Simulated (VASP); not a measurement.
Calculation: PBEsol GGA, VASP's PBE PAW potentials (set 64) (plane waves; VASP).

Input for VASP

**INCAR**
```
ALGO  =  Normal
EDIFF  =  1E-6
ENCUT  =  300
GGA  =  PS
ISIF  =  2
ISMEAR  =  0
ISPIN  =  2
LASPH  =  .True.
LCHARG  =  .False.
LMAXMIX  =  4
LORBIT  =  11
LREAL  =  .False.
LWAVE  =  .False.
NELM  =  100
PREC  =  Accurate
SIGMA  =  0.2
SYSTEM  =  CoH
```

POSCAR:
```
CoH
1
    0.0000000000     1.8061010000     1.8061010000
    1.8061010000     0.0000000000     1.8061010000
    1.8061010000     1.8061010000     0.0000000000
Co H
1 1
Direct
  0.0000000000   0.0000000000   0.0000000000
  0.5000000000   0.5000000000   0.5000000000
```

### KPOINTS
```
Automatic mesh
0
Gamma
15 15 15
0 0 0
```

POTCAR, in this order: Co H (PBE.64 set). Program: vasp_std. The INCAR's line for the spin-polarised start is left out here.

What VASP printed:

### OSZICAR
```
       N       E                     dE             d eps       ncg     rms          rms(c)
DAV:   1     0.161695393385E+02    0.16170E+02   -0.32018E+03  5715   0.693E+02
DAV:   2    -0.116433163245E+02   -0.27813E+02   -0.25762E+02  5448   0.135E+02
DAV:   3    -0.121441923059E+02   -0.50088E+00   -0.49935E+00  5924   0.213E+01
DAV:   4    -0.121485719940E+02   -0.43797E-02   -0.43788E-02  5824   0.179E+00
DAV:   5    -0.121486837946E+02   -0.11180E-03   -0.11180E-03  6093   0.266E-01    0.152E+01
DAV:   6    -0.114506302632E+02    0.69805E+00   -0.14997E+01  6041   0.543E+01    0.506E+00
DAV:   7    -0.111899850141E+02    0.26065E+00   -0.21572E+00  6042   0.199E+01    0.297E+00
DAV:   8    -0.111688417517E+02    0.21143E-01   -0.31007E-02  7213   0.156E+00    0.151E+00
DAV:   9    -0.111653282685E+02    0.35135E-02   -0.30393E-03  6576   0.397E-01    0.421E-01
DAV:  10    -0.111646421579E+02    0.68611E-03   -0.63632E-04  6619   0.204E-01    0.671E-02
DAV:  11    -0.111646373495E+02    0.48084E-05   -0.31455E-05  5838   0.505E-02    0.253E-02
DAV:  12    -0.111646400051E+02   -0.26556E-05   -0.75260E-06  5796   0.324E-02    0.658E-03
DAV:  13    -0.111646405097E+02   -0.50459E-06   -0.39934E-07  2826   0.967E-03
   1 F= -.11164641E+02 E0= -.11152623E+02  d E =-.240344E-01  mag=     1.0869
```

File OUTCAR:
```
------------------------ aborting loop because EDIFF is reached ----------------------------------------
  FORCE on cell =-STRESS in cart. coord.  units (eV):
  Direction    XX          YY          ZZ          XY          YZ          ZX
  --------------------------------------------------------------------------------------
  Total        0.4415123      0.4415123      0.4415123      0.0000000     -0.0000000      0.0000000
  in kB       60.0339969     60.0339969     60.0339969      0.0000000     -0.0000000      0.0000000
  external PRESSURE =      60.0339969 kB  Pullay stress =       0.0000000 kB
  volume of cell :       11.78
      direct lattice vectors                 reciprocal lattice vectors
     0.000000000  1.806101000  1.806101000    -0.276839446  0.276839446  0.276839446
     1.806101000  0.000000000  1.806101000     0.276839446 -0.276839446  0.276839446
     1.806101000  1.806101000  0.000000000     0.276839446  0.276839446 -0.276839446
 POSITION                                       TOTAL-FORCE (eV/Angst)
 -----------------------------------------------------------------------------------
      0.00000      0.00000      0.00000         0.000000     -0.000000     -0.000000
      1.80610      1.80610      1.80610        -0.000000      0.000000      0.000000
 -----------------------------------------------------------------------------------
    total drift:                               -0.000000      0.000000      0.000000
  FREE ENERGIE OF THE ION-ELECTRON SYSTEM (eV)
  ---------------------------------------------------
  free  energy   TOTEN  =       -11.1646405097 eV

  energy  without entropy=      -11.1406060627  energy(sigma->0) =      -11.15262329

 total charge

# of ion       s       p       d       tot
------------------------------------------
    1        0.427   0.603   7.475   8.505
    2        0.517   0.043   0.000   0.560
--------------------------------------------------
tot          0.944   0.646   7.475   9.065

 magnetization (x)

# of ion       s       p       d       tot
------------------------------------------
    1       -0.008  -0.019   1.136   1.110
    2       -0.007  -0.003   0.000  -0.010
--------------------------------------------------
tot         -0.014  -0.022   1.136   1.100
```
(Selected blocks of OUTCAR.)

At this cut-off the stress carries a Pulay error, which pulls relaxed volumes low. The run has a spin-polarised start.

The structure comes from a computed database's CoH entry (Fm-3m); how it stands against other phases isn't given here. The cell was not relaxed at this level, and its volume differs by -5.9 % from the start's.
